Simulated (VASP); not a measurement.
These are RPBE GGA, VASP's PBE PAW potentials (set 64) (plane waves; VASP) values and carry that method's errors.

VASP ran on this input.

### INCAR
```
# general
SYSTEM   =  Ag2O
PREC     =  Accurate
ENCUT    =  520   # plane-wave cut-off (eV)
LREAL    =  .FALSE.   # projection in real space or not
LASPH    =  .TRUE.   # aspherical one-centre terms

# electronic loop
EDIFF    =  1E-7
NELM     =  100   # most electronic steps
ALGO     =  Normal
LMAXMIX  =  4

# smearing
ISMEAR   =  1   # Methfessel-Paxton
SIGMA    =  0.1

# functional
GGA      =  RP

# ions
ISIF     =  2   # forces and stress, cell fixed

# output
LWAVE    =  .FALSE.
LCHARG   =  .FALSE.
```

POSCAR:
```
Ag2O
1
    4.8465696939     0.0000000000     0.0000000000
    0.0000000000     4.8465696939     0.0000000000
    0.0000000000     0.0000000000     4.8465696939
Ag O
4 2
Direct
  0.7500000000   0.2500000000   0.7500000000
  0.2500000000   0.7500000000   0.7500000000
  0.7500000000   0.7500000000   0.2500000000
  0.2500000000   0.2500000000   0.2500000000
  0.0000000000   0.0000000000   0.0000000000
  0.5000000000   0.5000000000   0.5000000000
```

### KPOINTS
```
K-points
0
Gamma
  6 6 6
0 0 0
```

POTCAR, in this order: Ag O (PBE.64 set). Program: vasp_std.

What VASP printed:

**OUTCAR**
```
 ion  position               nearest neighbor table
   1  0.750  0.250  0.750-   5 2.10   6 2.10   4 3.43   2 3.43   3 3.43   3 3.43   4 3.43   2 3.43
                             3 3.43   3 3.43   2 3.43   4 3.43   4 3.43   2 3.43
   2  0.250  0.750  0.750-   5 2.10   6 2.10   4 3.43   1 3.43   3 3.43   3 3.43   4 3.43   1 3.43
                             4 3.43   4 3.43   1 3.43   3 3.43   3 3.43   1 3.43
   3  0.750  0.750  0.250-   5 2.10   6 2.10   4 3.43   1 3.43   2 3.43   1 3.43   2 3.43   1 3.43
                             4 3.43   1 3.43   2 3.43   4 3.43   2 3.43   4 3.43
   4  0.250  0.250  0.250-   5 2.10   6 2.10   3 3.43   1 3.43   2 3.43   1 3.43   2 3.43   2 3.43
                             3 3.43   2 3.43   1 3.43   3 3.43   1 3.43   3 3.43
   5  0.000  0.000  0.000-   1 2.10   2 2.10   3 2.10   4 2.10
   6  0.500  0.500  0.500-   1 2.10   2 2.10   3 2.10   4 2.10
  LATTYP: Found a simple cubic cell.
 ALAT       =     4.8465696939
 Subroutine PRICEL returns:
 Original cell was already a primitive cell.
 Subroutine GETGRP returns: Found 48 space group operations
The static configuration has the point symmetry T_d .
 The point group associated with its full space group is O_h .
The dynamic configuration has the point symmetry T_d .
 Subroutine INISYM returns: Found 48 space group operations
 Subroutine IBZKPT returns following result:
 Found     20 irreducible k-points:

 Following reciprocal coordinates:
            Coordinates               Weight
  0.000000  0.000000  0.000000      1.000000
  0.166667  0.000000  0.000000      6.000000
  0.333333  0.000000  0.000000      6.000000
  0.500000  0.000000  0.000000      3.000000
  0.166667  0.166667  0.000000     12.000000
  0.333333  0.166667  0.000000     24.000000
  0.500000  0.166667  0.000000     12.000000
  0.333333  0.333333  0.000000     12.000000
  0.500000  0.333333  0.000000     12.000000
  0.500000  0.500000  0.000000      3.000000
  0.166667  0.166667  0.166667      8.000000
  0.333333  0.166667  0.166667     24.000000
  0.500000  0.166667  0.166667     12.000000
  0.333333  0.333333  0.166667     24.000000
  0.500000  0.333333  0.166667     24.000000
...
```

OSZICAR:
```
       N       E                     dE             d eps       ncg     rms          rms(c)
DAV:   1     0.383367313412E+03    0.38337E+03   -0.28869E+04  1320   0.162E+03
DAV:   2    -0.631709189698E+00   -0.38400E+03   -0.37239E+03  1486   0.355E+02
DAV:   3    -0.227167884089E+02   -0.22085E+02   -0.21837E+02  1515   0.836E+01
DAV:   4    -0.229909026917E+02   -0.27411E+00   -0.27380E+00  1409   0.101E+01
DAV:   5    -0.229938842000E+02   -0.29815E-02   -0.29775E-02  1510   0.100E+00    0.191E+01
DAV:   6    -0.193026844542E+02    0.36912E+01   -0.25352E+01  1636   0.349E+01    0.113E+01
DAV:   7    -0.189745583990E+02    0.32813E+00   -0.24241E+00  1482   0.125E+01    0.793E+00
DAV:   8    -0.190762503930E+02   -0.10169E+00   -0.14951E+00  1402   0.672E+00    0.363E+00
DAV:   9    -0.189652273375E+02    0.11102E+00   -0.33019E-01  1578   0.352E+00    0.874E-01
DAV:  10    -0.189630980466E+02    0.21293E-02   -0.32024E-02  1343   0.100E+00    0.237E-01
DAV:  11    -0.189630316454E+02    0.66401E-04   -0.16195E-03  1608   0.219E-01    0.990E-02
DAV:  12    -0.189631340117E+02   -0.10237E-03   -0.21234E-04  1350   0.117E-01    0.213E-02
DAV:  13    -0.189631317801E+02    0.22316E-05   -0.20297E-05  1750   0.432E-02    0.113E-02
DAV:  14    -0.189631357298E+02   -0.39497E-05   -0.13772E-05  1351   0.201E-02    0.888E-03
DAV:  15    -0.189631350126E+02    0.71726E-06   -0.47434E-06  1675   0.146E-02    0.161E-03
DAV:  16    -0.189631349607E+02    0.51805E-07   -0.46586E-07  1233   0.551E-03
   1 F= -.18963135E+02 E0= -.18963292E+02  d E =0.470410E-03
```

OUTCAR:
```
------------------------ aborting loop because EDIFF is reached ----------------------------------------
  FORCE on cell =-STRESS in cart. coord.  units (eV):
  Direction    XX          YY          ZZ          XY          YZ          ZX
  --------------------------------------------------------------------------------------
  Total        1.3544676      1.3544676      1.3544676     -0.0000000      0.0000000      0.0000000
  in kB       19.0623229     19.0623229     19.0623229     -0.0000000      0.0000000      0.0000000
  external PRESSURE =      19.0623229 kB  Pullay stress =       0.0000000 kB
  volume of cell :      113.84
      direct lattice vectors                 reciprocal lattice vectors
     4.846569694  0.000000000  0.000000000     0.206331501  0.000000000  0.000000000
     0.000000000  4.846569694  0.000000000     0.000000000  0.206331501  0.000000000
     0.000000000  0.000000000  4.846569694     0.000000000  0.000000000  0.206331501
  FREE ENERGIE OF THE ION-ELECTRON SYSTEM (eV)
  ---------------------------------------------------
  free  energy   TOTEN  =       -18.9631349607 eV

  energy  without entropy=      -18.9636053711  energy(sigma->0) =      -18.96329176
```
(Selected blocks of OUTCAR.)

The compound is Ag2O in the cuprite structure. This cell is one point of a volume scan, at 0.97 of the reference volume.
